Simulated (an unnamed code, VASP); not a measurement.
# ZrS2: VASP beside the unnamed code, part 2 of 2

One calculation is typed for both programs; each brings its own data sets. How far apart do they land? Of the first pair: The structure shown is the start of the unnamed-code relaxation below; VASP solves that cell, so the two are compared at the walk's first step.

VASP 6.6.1 and the unnamed code.

So far: Starting point; the unnamed code: relaxation, r2SCAN with D3(BJ); VASP: single point, r2SCAN with D3(BJ), start cell, pair 1.

## Step 3: VASP: single point, r2SCAN with D3(BJ), start cell, pair 1 (continued)

Level of this step: r2SCAN with D3(BJ); plane waves and PAW (S, Zr_sv) (VASP).

Numbers of over 12 decimals in the logs are rounded to 6 here.

Parts of OUTCAR (step 3):

```text
ion  position               nearest neighbor table
   1  0.333  0.667  0.000-   3 2.57   3 2.57   3 2.57
   2  0.667  0.333  0.497-   3 2.57   3 2.57   3 2.57
   3  0.000  0.000  0.249-   1 2.57   2 2.57   1 2.57   2 2.57   2 2.57   1 2.57

  LATTYP: Found a hexagonal cell.
 ALAT       =     3.6700000000
 C/A-ratio  =     1.5885558583

 Subroutine GETGRP returns: Found 12 space group operations
 (whereof  6 operations were pure point group operations)

The static configuration has the point symmetry C_3v.
 The point group associated with its full space group is D_3d.

 Found     35 irreducible k-points:

   k-points           NKPTS =     35   k-points in BZ     NKDIM =     35   number of bands    NBANDS=     18

   dimension x,y,z NGX =    28 NGY =   28 NGZ =   40
   dimension x,y,z NGXF=    56 NGYF=   56 NGZF=   80

   ENCUT  =  440.0 eV  32.34 Ry    5.69 a.u.   6.28  6.28  9.97*2*pi/ulx,y,z

   NELECT =      24.0000    total number of electrons

 k-points in reciprocal lattice and weights: Automatic mesh
   0.00000000  0.00000000  0.00000000       0.004
   0.12500000 -0.00000000  0.00000000       0.023
   0.25000000 -0.00000000  0.00000000       0.023
   0.37500000 -0.00000000  0.00000000       0.023
   0.50000000 -0.00000000  0.00000000       0.012
   0.12500000  0.12500000  0.00000000       0.023
   0.25000000  0.12500000  0.00000000       0.047
   0.37500000  0.12500000  0.00000000       0.047
   0.25000000  0.25000000  0.00000000       0.023
[...]
0.25000000  0.25000000  0.50000000       0.023
   0.37500000  0.25000000  0.50000000       0.023

 average (electrostatic) potential at core
       1 -88.7474       2 -88.7474       3 -84.7540

 E-fermi :   5.1237

 k-point     1 :       0.0000    0.0000    0.0000
  band No.  band energies     occupation
    ...
      8       1.5534      2.00000
      9       1.5534      2.00000
     10       4.3451      2.00000
     11       4.3451      2.00000
     12       4.5557      2.00000
     13       6.3463      0.00000
     14       6.3463      0.00000
     15       7.1726      0.00000
     16       9.6617      0.00000
     17       9.6617      0.00000
    ...

 k-point     2 :       0.1250   -0.0000    0.0000
  band No.  band energies     occupation
    ...
      8       1.4250      2.00000
      9       1.6471      2.00000
     10       3.4189      2.00000
     11       3.9546      2.00000
     12       4.5254      2.00000
     13       6.4263      0.00000
     14       6.8114      0.00000
     15       7.3325      0.00000
     16       9.3820      0.00000
     17       9.6321      0.00000
    ...

 k-point     3 :       0.2500   -0.0000    0.0000
  band No.  band energies     occupation
    ...
      8       1.3145      2.00000
      9       1.8322      2.00000
     10       1.9142      2.00000
     11       3.4158      2.00000
     12       4.0228      2.00000
     13       6.2141      0.00000
     14       7.4831      0.00000
     15       7.8045      0.00000
     16       9.7536      0.00000
     17       9.8272      0.00000
    ...

 Edisp (eV)   -0.49830

  Total      -0.17841    -0.17841    -0.26242    -0.00000     0.00000     0.00000
  in kB      -4.20328    -4.20328    -6.18272    -0.00000     0.00000     0.00000
  external pressure =       -4.86 kB  Pullay stress =        0.00 kB

  energy-cutoff  :      440.00
  volume of cell :       68.00
      direct lattice vectors                 reciprocal lattice vectors
     3.670000000  0.000000000  0.000000000     0.272479564  0.157316161  0.000000000
    -1.835000000  3.178313000  0.000000000     0.000000000  0.314632322  0.000000000
     0.000000000  0.000000000  5.830000000     0.000000000  0.000000000  0.171526587

 POSITION                                       TOTAL-FORCE (eV/Angst)
 -----------------------------------------------------------------------------------
      0.00000      2.11888      0.00000        -0.000000      0.000000      0.114002
      1.83500      1.05944      2.90000         0.000000      0.000000     -0.114002
      0.00000      0.00000      1.45000         0.000000      0.000000      0.000000
 -----------------------------------------------------------------------------------
    total drift:                               -0.000000      0.000000      0.000017

  FREE ENERGIE OF THE ION-ELECTRON SYSTEM (eV)
  ---------------------------------------------------
  free  energy   TOTEN  =       -44.6450451344 eV

  energy  without entropy=      -44.6450451344  energy(sigma->0) =      -44.64504513

 total charge
# of ion       s       p       d       tot
------------------------------------------
    1        1.334   2.444   0.000   3.779
    2        1.334   2.444   0.000   3.779
    3        2.165   6.025   1.377   9.567
--------------------------------------------------
tot          4.834  10.913   1.377  17.124

[... 3 further parts left out ...]
```

The run ends at a pressure of -0.49 GPa, with forces up to 0.11 eV/Å.

## Step 4: Comparison

Known differences besides the potentials themselves: VASP keeps PBE cores, the unnamed code makes them for the functional; fixed occupations in the unnamed code, narrow Gaussian smearing in VASP; the cutoff is 500 eV in the unnamed code and 440 eV in VASP. Total energies have different zeros and are not compared.

Forces (eV/Å; atoms numbered as in POSCAR):

```csv
atom,"unnamed code x, y, z","VASP x, y, z"
S1,"0.000, 0.000, 0.116","0.000, 0.000, 0.114"
S2,"0.000, 0.000, -0.116","0.000, 0.000, -0.114"
Zr3,"0.000, 0.000, 0.000","0.000, 0.000, 0.000"
```

The forces differ by 1.1 meV/Å r.m.s., which is 2.0 % of the r.m.s. force of 0.054 eV/Å (both taken over all components).

## Step 5: unnamed code: relaxation, r2SCAN with D3(BJ)

This run makes the geometry at which the two programs are then compared. The cell compared in this pair holds 68.16 Å³, against 68.00 Å³ for the pair before.

The structure compared here is the end of the unnamed-code relaxation.

This is the run of step 2 again, met here at its other cell.

## Step 6: VASP: single point, r2SCAN with D3(BJ), cell relaxed in part, pair 2

The same cell, functional and mesh now go to VASP, with its own data sets.

INCAR

```
SYSTEM = ZrS2
PREC = Accurate
ENCUT = 550
EDIFF = 1E-06
NELM = 120
ISMEAR = 0
SIGMA = 0.01
LREAL = .FALSE.
ALGO = Normal
METAGGA = R2SCAN
IVDW = 12
VDW_S6 = 1
VDW_S8 = 0.78981345
VDW_A1 = 0.49484001
VDW_A2 = 5.73083694
LASPH = .TRUE.
NBANDS = 18
LORBIT = 11
LWAVE = .FALSE.
LCHARG = .FALSE.
ISIF = 2
GGA_COMPAT = .FALSE.
EFERMI = MIDGAP
LMIXTAU = .TRUE.
```

POSCAR

```
ZrS2
1.0
    3.6700000000      0.0000000000      0.0000000000
   -1.8350000000      3.1783132319      0.0000000000
    0.0000000000      0.0000000000      5.8433324406
S Zr
2 1
Direct
    0.3333333333      0.6666666667      0.0020882341
    0.6666666667      0.3333333333      0.4953388671
    0.0000000000      0.0000000000      0.2487135506
```

KPOINTS

```
Automatic mesh
0
Gamma
8 8 4
0 0 0
```

The projector-augmented-wave data sets are S and Zr_sv (PBE family, release 64).

Launch:

```console
$ mpirun -np 1 vasp_std
```

The program printed:

```text
[banner, memory and clock lines left out]
running    1 mpi-ranks, on    1 nodes
[...]
[... a notice as in an earlier step ...]

 LDA part: xc-table for (None), standard interpolation
 POSCAR, INCAR and KPOINTS ok, starting setup
[...]
entering main loop
       N       E                     dE             d eps       ncg     rms          rms(c)
DAV:   1     0.148375076646E+03    0.14838E+03   -0.12754E+04  1260   0.131E+03
DAV:   2    -0.407613833768E+02   -0.18914E+03   -0.18520E+03  1598   0.316E+02
DAV:   3    -0.538568666356E+02   -0.13095E+02   -0.13034E+02  2170   0.689E+01
DAV:   4    -0.542953262039E+02   -0.43846E+00   -0.43692E+00  1784   0.120E+01
[...]
DAV:  19    -0.441479817763E+02    0.67497E-05   -0.19494E-06  1132   0.158E-02    0.436E-03
DAV:  20    -0.441479500678E+02    0.31709E-04   -0.25500E-06  1300   0.174E-02    0.183E-03
DAV:  21    -0.441479502121E+02   -0.14432E-06   -0.98350E-08   696   0.280E-03
   1 F= -.44644920E+02 E0= -.44644920E+02  d E =0.000000E+00
```

From OUTCAR (step 6):

```text
 Edisp (eV)   -0.49697

  Total       0.00421     0.00421    -0.00234     0.00000     0.00000     0.00000
  in kB       0.09905     0.09905    -0.05508     0.00000     0.00000     0.00000
  external pressure =        0.05 kB  Pullay stress =        0.00 kB

 POSITION                                       TOTAL-FORCE (eV/Angst)
 -----------------------------------------------------------------------------------
     -0.00000      2.11888      0.01220         0.000000     -0.000000     -0.001229
      1.83500      1.05944      2.89443        -0.000000      0.000000      0.001229
      0.00000      0.00000      1.45332        -0.000000      0.000000      0.000000
 -----------------------------------------------------------------------------------
    total drift:                               -0.000000     -0.000000     -0.000022

  FREE ENERGIE OF THE ION-ELECTRON SYSTEM (eV)
  ---------------------------------------------------
  free  energy   TOTEN  =       -44.6449195831 eV

  energy  without entropy=      -44.6449195831  energy(sigma->0) =      -44.64491958

[... 1 part as in an earlier step ...]

[... 2 further parts left out ...]
[key lines of the parts left out:]
E-fermi :   5.0899
```

The run ends at a pressure of 0.00 GPa, with forces up to 0.0012 eV/Å.

## Step 7: Differences

What differs besides the data sets and the points named for the pairs above, as far as they apply: the cutoff is 500 eV in the unnamed code and 550 eV in VASP; the unnamed code's pressure holds a Pulay correction, VASP's none. Total energies have different zeros and are not compared.

The two programs side by side:

```csv
quantity,unnamed code,VASP,difference
pressure (GPa),0.04,0.00,+0.04
gap on the k mesh (eV),1.180,1.181,-0.001
```

A gap on the mesh is an upper bound, since the band edges may lie between its points.

## Step 8: What came out

```json
{"r.m.s. force difference (single point, r2SCAN with D3(BJ), start cell, pair 1)": "1.1 meV/Å", "difference in gap on the k mesh (single point, r2SCAN with D3(BJ), cell relaxed in part, pair 2)": "-0.0012 eV"}
```

The r.m.s. force difference is 1.1 meV/Å (single point, r2SCAN with D3(BJ), start cell, pair 1), within the 12 meV/Å picked in this series as the mark of a large difference. How closely two codes agree says nothing of how well the functional describes the real material.

[Lines on the potential files, build, host, timing and source positions are cut from VASP's logs without a mark.]

[Logs are printed without paths, hosts, clocks, repeated set-up lines and the standing remarks that a program may print on its own settings, such as how far it seeks lower states.]

[Hosts, paths, dates, database ids (printed as entryN), source tags and the programs' standing remarks are cut or masked in the printed files.]

[VASP runs that did not converge can be left out without a line of their own.]
